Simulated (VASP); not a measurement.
# SiGeH2 in VASP: notebook

One slab, SiGeH2, is run at these levels: PBE+D3(BJ); tasks: single point.

All numbers are computed with VASP 6.6.1; they aren't measurements. Logs are shortened: lines on timing, memory, paths and dates and some standing lists are left out, and cuts for length are marked.

### 1 The structure

The cell holds a slab with vacuum, 4 atoms: a = 3.948 Å, b = 3.948 Å, c = 32.000 Å, α = 90.00°, β = 90.00°, γ = 120.00°.

The cell was built by a generator and needn't be a form met in nature.

### 2 Single point, PBE+D3(BJ)

INCAR

```
ALGO     = Fast           # electronic algorithm
DIPOL    = 0.5 0.5 0.499
EDIFF    = 1E-6           # SCF threshold, eV
ENCUT    = 520            # plane-wave cutoff, eV
GGA      = PE             # functional
IDIPOL   = 3            
ISIF     = 2              # what is computed and relaxed
ISMEAR   = 0              # smearing method
IVDW     = 12             # dispersion correction
LASPH    = T              # aspherical terms in the spheres
LCHARG   = F              # write CHGCAR
LDIPOL   = T            
LREAL    = F              # projectors in reciprocal space
LWAVE    = F              # write WAVECAR
NBANDS   = 18             # bands
NELM     = 100            # most SCF steps
PREC     = Accurate       # precision mode
SIGMA    = 0.02           # smearing width, eV
```

KPOINTS

```
k-points
0
Gamma
  9 9 1
```

POSCAR

```
SiGeH2
1.0
    3.9484796500      0.0000000000      0.0000000000
   -1.9742398250      3.4194836832      0.0000000000
    0.0000000000      0.0000000000     32.0000000000
Si Ge H
1 1 2
Direct
    0.3333333333      0.6666666667      0.5110998062
    0.6666666667      0.3333333333      0.4882452125
    0.3333333333      0.6666666667      0.5579823057
    0.6666666667      0.3333333333      0.4398601756
```

Potentials or basis: VASP PAW PBE potentials, release 64 (Si, Ge_d, H).

Run with:

```bash
> cat potpaw_PBE.64/Si/POTCAR potpaw_PBE.64/Ge_d/POTCAR potpaw_PBE.64/H/POTCAR > POTCAR
> mpirun -np 1 vasp_std > vasp.out
```

OUTCAR:

```text
EDIFF = 1E-6
   ENCUT = 520
   GGA = PE
   ISIF = 2
   ISMEAR = 0
   IVDW = 12
   LASPH = T
   LREAL = F
   NELM = 100
   PREC = Accurate
 IVDW          = 12

 ion  position               nearest neighbor table
   1  0.333  0.667  0.511-   3 1.50   2 2.39   2 2.39   2 2.39
   2  0.667  0.333  0.488-   4 1.55   1 2.39   1 2.39   1 2.39
   3  0.333  0.667  0.558-   1 1.50
   4  0.667  0.333  0.440-   2 1.55

  LATTYP: Found a hexagonal cell.
 ALAT       =     3.9484796500
 C/A-ratio  =     8.1043851904

  Lattice vectors:

 A1 = (   3.9484796500,   0.0000000000,   0.0000000000)
 A2 = (  -1.9742398250,   3.4194836832,   0.0000000000)
 A3 = (   0.0000000000,   0.0000000000,  32.0000000000)

Analysis of symmetry for initial positions (statically):
=====================================================================
 Subroutine PRICEL returns:
 Original cell was already a primitive cell.

 Routine SETGRP: Setting up the symmetry group for a
 hexagonal supercell.

 Subroutine GETGRP returns: Found  6 space group operations
 (whereof  6 operations were pure point group operations)
 out of a pool of 24 trial point group operations.

The static configuration has the point symmetry C_3v.

Analysis of symmetry for dynamics (positions and initial velocities):
=====================================================================
 Subroutine PRICEL returns:
 Original cell was already a primitive cell.

 Routine SETGRP: Setting up the symmetry group for a
 hexagonal supercell.

 Subroutine GETGRP returns: Found  6 space group operations
 (whereof  6 operations were pure point group operations)
 out of a pool of 24 trial point group operations.

The dynamic configuration has the point symmetry C_3v.

 Subroutine INISYM returns: Found  6 space group operations
 (whereof  6 operations are pure point group operations),
 and found     1 'primitive' translations

----------------------------------------------------------------------------------------

                                     Primitive cell

  volume of cell :     432.0564

  direct lattice vectors                    reciprocal lattice vectors
     3.948479650  0.000000000  0.000000000     0.253262037  0.146220905  0.000000000
    -1.974239825  3.419483683  0.000000000     0.000000000  0.292441811  0.000000000
     0.000000000  0.000000000 32.000000000     0.000000000  0.000000000  0.031250000

  length of vectors
     3.948479650  3.948479650 32.000000000     0.292441811  0.292441811  0.031250000

  position of ions in fractional coordinates (direct lattice)
     0.333333333  0.666666667  0.511099806
     0.666666667  0.333333333  0.488245212
     0.333333333  0.666666667  0.557982306
     0.666666667  0.333333333  0.439860176

  ion indices of the primitive-cell ions
   primitive index   ion index
                 1           1
                 2           2
                 3           3
                 4           4

----------------------------------------------------------------------------------------

 KPOINTS: k-points

Automatic generation of k-mesh.
 Grid dimensions read from file:
 generate k-points for:    9    9    1

 Generating k-lattice:

  Cartesian coordinates                     Fractional coordinates (reciprocal lattice)
     0.028140226  0.016246767  0.000000000     0.111111111  0.000000000  0.000000000
     0.000000000  0.032493535  0.000000000     0.000000000  0.111111111  0.000000000
     0.000000000  0.000000000  0.031250000     0.000000000  0.000000000  1.000000000

  Length of vectors
     0.032493535  0.032493535  0.031250000

  Shift w.r.t. Gamma in fractional coordinates (k-lattice)
     0.000000000  0.000000000  0.000000000

 Subroutine IBZKPT returns following result:
 ===========================================

 Found     12 irreducible k-points:

 Following reciprocal coordinates:
            Coordinates               Weight
  0.000000  0.000000  0.000000      1.000000
  0.111111  0.000000  0.000000      6.000000
  0.222222  0.000000  0.000000      6.000000
  0.333333  0.000000  0.000000      6.000000
  0.444444  0.000000  0.000000      6.000000
  0.111111  0.111111  0.000000      6.000000
  0.222222  0.111111  0.000000     12.000000
  0.333333  0.111111  0.000000     12.000000
  0.444444  0.111111  0.000000      6.000000
  0.222222  0.222222  0.000000      6.000000
  0.333333  0.222222  0.000000     12.000000
  0.333333  0.333333  0.000000      2.000000
   k-points           NKPTS =     12   k-points in BZ     NKDIM =     12   number of bands    NBANDS=     18
   number of dos      NEDOS =    301   number of ions     NIONS =      4
   total plane-waves  NPLWV = 216000
   dimension x,y,z NGX =    30 NGY =   30 NGZ =  240
   dimension x,y,z NGXF=    60 NGYF=   60 NGZF=  480
   ions per type =               1   1   2
   NGX,Y,Z   is equivalent  to a cutoff of  12.63, 12.63, 12.47 a.u.
   NGXF,Y,Z  is equivalent  to a cutoff of  25.26, 25.26, 24.94 a.u.
 SYSTEM =  unknown system
   PREC   = accura    normal or accurate (medium, high low for compatibility)
   ISTART =      0    job   : 0-new  1-cont  2-samecut
   ICHARG =      2    charge: 1-file 2-atom 10-const
   ISPIN  =      1    spin polarized calculation?
   LNONCOLLINEAR =      F non collinear calculations
   LSORBIT =      F    spin-orbit coupling
   LASPH  =      T    aspherical Exc in radial PAW
   ENCUT  =  520.0 eV  38.22 Ry    6.18 a.u.   7.34  7.34 59.50*2*pi/ulx,y,z
   NELM   =    100;   NELMIN=  2; NELMDL= -5     # of ELM steps
   EDIFF  = 0.1E-05   stopping-criterion for ELM
   LREAL  =      F    real-space projection
   EDIFFG = 0.1E-04   stopping-criterion for IOM
   NSW    =      0    number of steps for IOM
   IBRION =     -1    ionic relax: 0-MD 1-quasi-New 2-CG
   NFREE  =      0    steps in history (QN), initial steepest desc. (CG)
   ISIF   =      2    stress and relaxation
   ISYM   =      2    0-nonsym 1-usesym 2-fastsym
   POTIM  = 0.5000    time-step for ionic-motion
   TEBEG  =    0.0;   TEEND  =   0.0 temperature during run
   PSTRESS=    0.0 pullay stress
   NELECT =      20.0000    total number of electrons
   NUPDOWN=      -1.0000    fix difference up-down
   EMIN   =  10.00;   EMAX   =-10.00  energy-range for DOS
   EFERMI =   0.00;   METHOD = LEGACY
   ISMEAR =     0;   SIGMA  =   0.02  broadening in eV -4-tet -1-fermi 0-gaus
   EFERMI_NEDOS =   21; number of points for ismear=-14 and -15
   IALGO  =     68    algorithm
   IMIX   =      4    mixing-type and parameters
     AMIX     =   0.40;   BMIX     =  1.00
     AMIX_MAG =   1.60;   BMIX_MAG =  1.00
  volume/ion in A,a.u.               =     108.01       728.92
  Fermi-wavevector in a.u.,A,eV,Ry     =   0.587811  1.110803  4.701116  0.345522
  Thomas-Fermi vector in A             =   1.634831
   LORBIT       =      0    0 simple, 1 ext, 2 COOP (PROOUT), +10 PAW based schemes
   GGA     = PE    functional components
   LHFCALC =     F    Hartree Fock is set to
   AEXX    =    0.0000 exact exchange contribution
   IVDW    =    12    specifies the selected vdW correction
   LEPSILON=     F    determine dielectric tensor
   LRPA    =     F    only Hartree local field effects (RPA)
 non-spin polarized calculation
 RMM-DIIS sequential band-by-band and
 Gauss-broadening in eV      SIGMA  =   0.02
  energy-cutoff  :      520.00
  volume of cell :      432.06
 maximum number of plane-waves:     11753
 NGX is ok and might be reduce to    30
   NGX = 15   NGY = 15   NGZ =119

 dipolmoment           0.000000      0.000000      0.002342 electrons x Angstroem

 number of electron      20.0000016 magnetization

 dipolmoment           0.000000      0.000000     -0.001874 electrons x Angstroem

 Free energy of the ion-electron system (eV)
  ---------------------------------------------------
  ext. energy  EPLUGINS =         0.00000000
  ---------------------------------------------------
  free energy    TOTEN  =       -16.42633236 eV

  energy without entropy =      -16.42633236  energy(sigma->0) =      -16.42633236

 E-fermi :  -3.7917     XC(G=0):  -1.5768

 val. band max:       -3.9728975944   @ k =   0.0000   0.0000   0.0000
 cond. band min:      -2.0824552199   @ k =   0.0000   0.0000   0.0000
 fundamental gap:      1.8904423745
 Fermi energy:        -3.7916798932

 k-point     1 :       0.0000    0.0000    0.0000
  band No.  band energies     occupation
      1     -27.6272      2.00000
      2     -27.6180      2.00000
      3     -27.6180      2.00000
      4     -27.5734      2.00000
      5     -27.5734      2.00000
      6     -14.8049      2.00000
[... 10 lines left out ...]
     17       1.1900      0.00000
     18       1.7676      0.00000

 k-point     2 :       0.1111    0.0000    0.0000
  band No.  band energies     occupation
      1     -27.6266      2.00000
      2     -27.6181      2.00000
      3     -27.6170      2.00000
      4     -27.5737      2.00000
      5     -27.5734      2.00000
      6     -14.6738      2.00000
[... 10 lines left out ...]
     17       1.3489      0.00000
     18       1.8580      0.00000

 k-point     3 :       0.2222    0.0000    0.0000
  band No.  band energies     occupation
      1     -27.6256      2.00000
      2     -27.6182      2.00000
      3     -27.6146      2.00000
      4     -27.5746      2.00000
      5     -27.5734      2.00000
      6     -14.2892      2.00000
[... 10 lines left out ...]
     17       1.8609      0.00000
     18       1.9970      0.00000

 k-point     4 :       0.3333    0.0000    0.0000
  band No.  band energies     occupation
      1     -27.6249      2.00000
      2     -27.6177      2.00000
      3     -27.6119      2.00000
      4     -27.5756      2.00000
      5     -27.5734      2.00000
      6     -13.6906      2.00000
[... 123 lines left out ...]
      4     -27.5756      2.00000
      5     -27.5739      2.00000
      6     -13.3437      2.00000
[... 10 lines left out ...]
     17       2.8828      0.00000
     18       3.1326      0.00000

 k-point    11 :       0.3333    0.2222    0.0000
  band No.  band energies     occupation
      1     -27.6223      2.00000
      2     -27.6173      2.00000
      3     -27.6114      2.00000
      4     -27.5757      2.00000
      5     -27.5743      2.00000
      6     -12.7093      2.00000
[... 10 lines left out ...]
     17       3.8064      0.00000
     18       4.3185      0.00000

 k-point    12 :       0.3333    0.3333    0.0000
  band No.  band energies     occupation
      1     -27.6213      2.00000
      2     -27.6171      2.00000
      3     -27.6120      2.00000
      4     -27.5751      2.00000
      5     -27.5750      2.00000
      6     -12.3322      2.00000
[... 10 lines left out ...]
     17       4.1370      0.00000
     18       4.2632      0.00000

------------------------ aborting loop because EDIFF is reached ----------------------------------------

 vacuum level on the upper side and lower side of the slab       (xc-potential included)        -0.019         0.006

 Edisp (eV)   -0.35039

 E8    (eV) :    -0.1465

  FORCE on cell =-STRESS in cart. coord.  units (eV):
  Direction    XX          YY          ZZ          XY          YZ          ZX
  --------------------------------------------------------------------------------------
  -------------------------------------------------------------------------------------
  Total      -0.06096    -0.06096    -0.09985     0.00000     0.00000     0.00000
  in kB      -0.22607    -0.22607    -0.37025     0.00000     0.00000     0.00000
  external pressure =       -0.27 kB  Pullay stress =        0.00 kB

 VOLUME and BASIS-vectors are now :
 -----------------------------------------------------------------------------
  energy-cutoff  :      520.00
  volume of cell :      432.06
      direct lattice vectors                 reciprocal lattice vectors
     3.948479650  0.000000000  0.000000000     0.253262037  0.146220905  0.000000000
    -1.974239825  3.419483683  0.000000000     0.000000000  0.292441811  0.000000000
     0.000000000  0.000000000 32.000000000     0.000000000  0.000000000  0.031250000

 POSITION                                       TOTAL-FORCE (eV/Angst)
 -----------------------------------------------------------------------------------
     -0.00000      2.27966     16.35519        -0.000000     -0.000000      0.002137
      1.97424      1.13983     15.62385        -0.000000      0.000000     -0.018934
     -0.00000      2.27966     17.85543         0.000000     -0.000000     -0.011952
      1.97424      1.13983     14.07553         0.000000     -0.000000      0.028749
 -----------------------------------------------------------------------------------
    total drift:                               -0.000000      0.000000      0.003012

  FREE ENERGIE OF THE ION-ELECTRON SYSTEM (eV)
  ---------------------------------------------------
  free  energy   TOTEN  =       -16.7767209709 eV

  energy  without entropy=      -16.7767209709  energy(sigma->0) =      -16.77672097

 vacuum level on the upper side and lower side of the slab         1.020         1.045
```

It took 1.8 min on 1 thread of Intel Xeon 6975P-C (Granite Rapids), shared host; peak memory 0.56 GiB.

What came out:

- Free energy: -16.7767 eV
- Largest force: 0.029 eV/Å
- Band gap on the k mesh: 1.89 eV, direct
- Dispersion energy per atom: -0.088 eV

Forces in eV/Å, atoms in the order of the input:
```
Si   0.000  0.000  0.002
Ge   0.000  0.000 -0.019
H    0.000  0.000 -0.012
H    0.000  0.000  0.029
```

Levels at points of the mesh, in eV from the valence-band top:
```tsv
k point	band 8	band 9	band 10	band 11	band 12	band 13
(0.00, 0.00, 0.00)	-2.53	0.00	0.00	1.89	3.89	4.05
```

(Part 1 of 2 ends here.)
